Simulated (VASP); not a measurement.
OSZICAR of a VASP run on GaN (atoms displaced from the space group 186 structure):

OSZICAR:
```
       N       E                     dE             d eps       ncg     rms          rms(c)
DAV:   1     0.276980120145E+03    0.27698E+03   -0.20639E+04  6116   0.343E+03
DAV:   2    -0.135577658502E+02   -0.29054E+03   -0.28143E+03  6336   0.581E+02
DAV:   3    -0.519277396439E+02   -0.38370E+02   -0.37909E+02  6648   0.169E+02
DAV:   4    -0.536034523894E+02   -0.16757E+01   -0.16704E+01  8192   0.372E+01
DAV:   5    -0.536299643452E+02   -0.26512E-01   -0.26500E-01  6552   0.428E+00    0.102E+01
DAV:   6    -0.449027365862E+02    0.87272E+01   -0.12257E+01 10568   0.596E+01    0.342E+00
DAV:   7    -0.431946470200E+02    0.17081E+01   -0.17082E+00  6210   0.120E+01    0.228E+00
DAV:   8    -0.460333815610E+02   -0.28387E+01   -0.19531E+00  8446   0.166E+01    0.211E+00
DAV:   9    -0.448050680566E+02    0.12283E+01   -0.57360E-01  6764   0.842E+00    0.694E-01
DAV:  10    -0.437670807577E+02    0.10380E+01   -0.36138E-01  7812   0.628E+00    0.149E-01
DAV:  11    -0.437823514350E+02   -0.15271E-01   -0.30430E-02  6648   0.180E+00    0.280E-01
DAV:  12    -0.437777128229E+02    0.46386E-02   -0.15320E-03  9930   0.580E-01    0.243E-01
DAV:  13    -0.437810178833E+02   -0.33051E-02   -0.43095E-03  9604   0.104E+00    0.133E-01
DAV:  14    -0.437828262620E+02   -0.18084E-02   -0.11303E-02  8360   0.162E+00    0.535E-01
DAV:  15    -0.437837041730E+02   -0.87791E-03   -0.32784E-03  8478   0.118E+00    0.312E-01
DAV:  16    -0.437845991500E+02   -0.89498E-03   -0.16656E-03  9140   0.531E-01    0.143E-01
DAV:  17    -0.437846131438E+02   -0.13994E-04   -0.37372E-04  9864   0.236E-01    0.363E-02
DAV:  18    -0.437846106922E+02    0.24516E-05   -0.92868E-05 10630   0.150E-01    0.500E-03
DAV:  19    -0.437846120690E+02   -0.13768E-05   -0.20217E-05  8926   0.492E-02    0.947E-03
DAV:  20    -0.437846156135E+02   -0.35445E-05   -0.70779E-06  8774   0.341E-02    0.112E-02
DAV:  21    -0.437846165115E+02   -0.89798E-06   -0.55462E-07  6036   0.731E-03    0.138E-02
DAV:  22    -0.437846165594E+02   -0.47953E-07   -0.29334E-06  7482   0.267E-02    0.287E-03
DAV:  23    -0.437846165901E+02   -0.30663E-07   -0.10514E-06  9458   0.102E-02    0.818E-04
DAV:  24    -0.437846163570E+02    0.23310E-06   -0.10204E-07  3032   0.612E-03    0.403E-04
DAV:  25    -0.437846163352E+02    0.21829E-07   -0.59004E-08  2940   0.255E-03
   1 F= -.43784616E+02 E0= -.43784616E+02  d E =-.114874E-13
```

Q: Which electronic solver shows in the log?

A: It is blocked Davidson (ALGO = Normal, or the opening steps of other solvers). The INCAR had ALGO = Normal.

Q: Can the final energy be trusted as converged?

A: The run converged. It stopped with EDIFF = 1E-7, NELM = 100 (r2SCAN meta-GGA, plane waves, VASP's PBE PAW potentials (set 64)).

The compound is GaN in the wurtzite structure. This cell was strained or had an atom moved on purpose.
